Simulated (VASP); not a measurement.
Computed with r2SCAN meta-GGA, VASP's PBE PAW potentials (set 64) (plane waves; VASP).

VASP input:

**POSCAR**
```
LiH(100) slab
1.0
  2.8247071509   0.0000000000   0.0000000000
  0.0000000000   2.8247071509   0.0000000000
  0.0000000000   0.0000000000  26.6707554503
Li H
6 6
Cartesian
  0.0000000000   1.4123535755   8.3703589586
  1.4123535755   0.0000000000  10.3408684439
  0.0000000000   1.4123535755  12.3373960060
  1.4123535755   0.0000000000  14.3333594443
  0.0000000000   1.4123535755  16.3298870064
  1.4123535755   0.0000000000  18.3003964917
  0.0000000000   1.4123535755  10.3348003163
  1.4123535755   0.0000000000   8.3259065704
  0.0000000000   1.4123535755  14.3342028776
  1.4123535755   0.0000000000  12.3365525727
  0.0000000000   1.4123535755  18.3448488799
  1.4123535755   0.0000000000  16.3359551340
```

### INCAR
```
# general
SYSTEM =LiH(100) slab
PREC   =Normal
ENCUT  =450   # plane-wave cut-off (eV)
LREAL  =F   # projection in real space or not
LASPH  =T

# electronic loop
EDIFF  =1E-6
NELM   =100   # most electronic steps
NELMIN =4
ALGO   =Normal
LMIXTAU=T

# smearing
ISMEAR =0   # Gaussian
SIGMA  =0.05   # width (eV)

# functional
METAGGA=R2SCAN

# output
LWAVE  =F
LCHARG =F
LORBIT =11   # lm-projected
LVHAR  =T

# other
LDIPOL =T
IDIPOL =3
DIPOL  =0.5 0.5 0.5
```

KPOINTS:
```
Automatic mesh
0
Gamma
7 7 1
0 0 0
```

POTCAR, in this order: Li_sv H (PBE.64 set). Program: vasp_std. Read from the step before: WAVECAR.

The resulting files:

File OUTCAR:
```
 ion  position               nearest neighbor table
   1  0.000  0.500  0.314-
   2  0.500  0.000  0.388-
   3  0.000  0.500  0.463-
   4  0.500  0.000  0.537-
   5  0.000  0.500  0.612-
   6  0.500  0.000  0.686-
   7  0.000  0.500  0.387-
   8  0.500  0.000  0.312-
   9  0.000  0.500  0.537-
  10  0.500  0.000  0.463-
  11  0.000  0.500  0.688-
  12  0.500  0.000  0.613-
  LATTYP: Found a simple tetragonal cell.
 ALAT       =     2.8247071509
 C/A-ratio  =     9.4419541657
 Subroutine PRICEL returns:
 Original cell was already a primitive cell.
 Subroutine GETGRP returns: Found 16 space group operations
The static configuration has the point symmetry D_2d.
 The point group associated with its full space group is D_4h.
The dynamic configuration has the point symmetry D_2d.
 Subroutine INISYM returns: Found 16 space group operations
 Subroutine IBZKPT returns following result:
 Found     10 irreducible k-points:

 Following reciprocal coordinates:
            Coordinates               Weight
  0.000000  0.000000  0.000000      1.000000
  0.142857  0.000000  0.000000      4.000000
  0.285714  0.000000  0.000000      4.000000
  0.428571  0.000000  0.000000      4.000000
  0.142857  0.142857  0.000000      4.000000
  0.285714  0.142857  0.000000      8.000000
  0.428571  0.142857  0.000000      8.000000
  0.285714  0.285714  0.000000      4.000000
  0.428571  0.285714  0.000000      8.000000
  0.428571  0.428571  0.000000      4.000000
   k-points           NKPTS =     10   k-points in BZ     NKDIM =     10   number of bands    NBANDS=     19
   number of dos      NEDOS =    301   number of ions     NIONS =     12
   total plane-waves  NPLWV =  35840
   dimension x,y,z NGX =    16 NGY =   16 NGZ =  140
   dimension x,y,z NGXF=    32 NGYF=   32 NGZF=  280
   ions per type =               6   6
   PREC   = normal    normal or accurate (medium, high low for compatibility)
   ISTART =      1    job   : 0-new  1-cont  2-samecut
   ICHARG =      0    charge: 1-file 2-atom 10-const
   ISPIN  =      1    spin polarized calculation?
   LNONCOLLINEAR =      F non collinear calculations
   LSORBIT =      F    spin-orbit coupling
   INIWAV =      1    electr: 0-lowe 1-rand  2-diag
   ENCUT  =  450.0 eV  33.07 Ry    5.75 a.u.   4.89  4.89 46.13*2*pi/ulx,y,z
   NELM   =    100;   NELMIN=  4; NELMDL=  0     # of ELM steps
   EDIFF  = 0.1E-05   stopping-criterion for ELM
   LREAL  =      F    real-space projection
   NLSPLINE    = F    spline interpolate recip. space projectors
   LMAXMIX     =    2 max onsite mixed and CHGCAR
   VOSKOWN=      0    Vosko Wilk Nusair interpolation
   EDIFFG = 0.1E-04   stopping-criterion for IOM
   NSW    =      0    number of steps for IOM
   NBLOCK =      1;   KBLOCK =      1    inner block; outer block
   IBRION =     -1    ionic relax: 0-MD 1-quasi-New 2-CG
   NFREE  =      0    steps in history (QN), initial steepest desc. (CG)
   ISIF   =      2    stress and relaxation
   ISYM   =      2    0-nonsym 1-usesym 2-fastsym
   TEIN   =    0.0    initial temperature
   TEBEG  =    0.0;   TEEND  =   0.0 temperature during run
   SMASS  =  -3.00    Nose mass-parameter (am)
   PSTRESS=    0.0 pullay stress
   NELECT =      24.0000    total number of electrons
   EFERMI =   0.00;   METHOD = LEGACY
   ISMEAR =     0;   SIGMA  =   0.05  broadening in eV -4-tet -1-fermi 0-gaus
   IALGO  =     38    algorithm
   LDIAG  =      T    sub-space diagonalisation (order eigenvalues)
   IMIX   =      4    mixing-type and parameters
...
```

File OSZICAR:
```
       N       E                     dE             d eps       ncg     rms          rms(c)
DAV:   1    -0.405691203051E+02   -0.40569E+02   -0.34227E-06   314   0.166E-02    0.523E-04
DAV:   2    -0.405691187214E+02    0.15837E-05   -0.48692E-07   292   0.611E-03    0.369E-04
DAV:   3    -0.405691232441E+02   -0.45227E-05   -0.35735E-07   308   0.570E-03    0.200E-04
DAV:   4    -0.405691262742E+02   -0.30301E-05   -0.29597E-07   292   0.556E-03    0.111E-04
DAV:   5    -0.405691195069E+02    0.67673E-05   -0.35461E-07   292   0.561E-03    0.921E-05
DAV:   6    -0.405691204312E+02   -0.92423E-06   -0.29249E-07   292   0.499E-03
   1 F= -.40569120E+02 E0= -.40569120E+02  d E =-.897322E-13
```

File OUTCAR:
```
------------------------ aborting loop because EDIFF is reached ----------------------------------------
  FORCE on cell =-STRESS in cart. coord.  units (eV):
  Direction    XX          YY          ZZ          XY          YZ          ZX
  --------------------------------------------------------------------------------------
  Total       -1.3386957     -1.3386957     -1.0475549      0.0000000     -0.0000000      0.0000000
  in kB      -10.0788337    -10.0788337     -7.8868793      0.0000000     -0.0000000      0.0000000
  external PRESSURE =      -9.3481822 kB  Pullay stress =       0.0000000 kB
  volume of cell :      212.81
      direct lattice vectors                 reciprocal lattice vectors
     2.824707151  0.000000000  0.000000000     0.354019000  0.000000000  0.000000000
     0.000000000  2.824707151  0.000000000     0.000000000  0.354019000  0.000000000
     0.000000000  0.000000000 26.670755450     0.000000000  0.000000000  0.037494251
 POSITION                                       TOTAL-FORCE (eV/Angst)
 -----------------------------------------------------------------------------------
      0.00000      1.41235      8.37036         0.000000      0.000000      0.001951
      1.41235      0.00000     10.34087         0.000000     -0.000000     -0.029510
      0.00000      1.41235     12.33740         0.000000      0.000000     -0.004072
      1.41235      0.00000     14.33336         0.000000      0.000000      0.004072
      0.00000      1.41235     16.32989         0.000000      0.000000      0.029510
      1.41235      0.00000     18.30040        -0.000000     -0.000000     -0.001951
      0.00000      1.41235     10.33480        -0.000000      0.000000      0.018751
      1.41235      0.00000      8.32591        -0.000000     -0.000000      0.004102
      0.00000      1.41235     14.33420         0.000000      0.000000     -0.000162
      1.41235      0.00000     12.33655         0.000000      0.000000      0.000162
      0.00000      1.41235     18.34485         0.000000      0.000000     -0.004102
      1.41235      0.00000     16.33596         0.000000      0.000000     -0.018751
 -----------------------------------------------------------------------------------
    total drift:                                0.000000      0.000000      0.000000
  FREE ENERGIE OF THE ION-ELECTRON SYSTEM (eV)
  ---------------------------------------------------
  free  energy   TOTEN  =       -40.5691204312 eV

  energy  without entropy=      -40.5691204312  energy(sigma->0) =      -40.56912043

 total charge

# of ion       s       p       d       tot
------------------------------------------
    1        2.014   0.018   0.000   2.032
    2        2.017   0.021   0.000   2.037
    3        2.016   0.020   0.000   2.037
    4        2.016   0.020   0.000   2.037
    5        2.017   0.021   0.000   2.037
    6        2.014   0.018   0.000   2.032
    7        0.560   0.002   0.000   0.562
    8        0.548   0.001   0.000   0.550
    9        0.559   0.002   0.000   0.561
   10        0.559   0.002   0.000   0.561
   11        0.548   0.001   0.000   0.550
   12        0.560   0.002   0.000   0.562
--------------------------------------------------
tot         15.430   0.128   0.000  15.557
```
(Selected blocks of OUTCAR.)

OUTCAR:
```
 val. band max:       -2.5455264500   @ k =   0.4286   0.4286   0.0000

 cond. band min:       0.6319974797   @ k =   0.0000   0.0000   0.0000


 Fermi energy:        -2.3007141447

 k-point     1 :       0.0000    0.0000    0.0000
  band No.  band energies     occupation
      1     -48.5400      2.00000
      2     -48.5400      2.00000
      3     -48.4804      2.00000
      4     -48.4507      2.00000
      5     -48.3614      2.00000
      6     -48.3608      2.00000
      7      -8.0259      2.00000
      8      -7.5317      2.00000
      9      -6.7878      2.00000
     10      -5.7972      2.00000
     11      -4.6307      2.00000
     12      -3.4323      2.00000
     13       0.6320      0.00000
     14       1.2341      0.00000
     15       2.1347      0.00000
     16       2.8873      0.00000
     17       2.9530      0.00000
     18       4.5181      0.00000
     19       4.7164      0.00000

 k-point     2 :       0.1429    0.0000    0.0000
  band No.  band energies     occupation
      1     -48.5367      2.00000
      2     -48.5367      2.00000
      3     -48.4756      2.00000
      4     -48.4487      2.00000
      5     -48.3590      2.00000
      6     -48.3586      2.00000
      7      -7.7844      2.00000
      8      -7.3017      2.00000
      9      -6.5782      2.00000
     10      -5.6249      2.00000
     11      -4.5212      2.00000
     12      -3.4402      2.00000
     13       1.0235      0.00000
     14       1.5226      0.00000
     15       2.4984      0.00000
     16       3.1567      0.00000
     17       3.2989      0.00000
     18       4.7184      0.00000
     19       4.9491      0.00000

 k-point     3 :       0.2857    0.0000    0.0000
  band No.  band energies     occupation
      1     -48.5295      2.00000
      2     -48.5295      2.00000
      3     -48.4639      2.00000
      4     -48.4451      2.00000
      5     -48.3537      2.00000
      6     -48.3536      2.00000
      7      -7.0837      2.00000
...
```

At this cut-off the stress carries a Pulay error, which pulls relaxed volumes low.

The cell is a thin slab with vacuum, built from LiH (rock salt): (100) face.
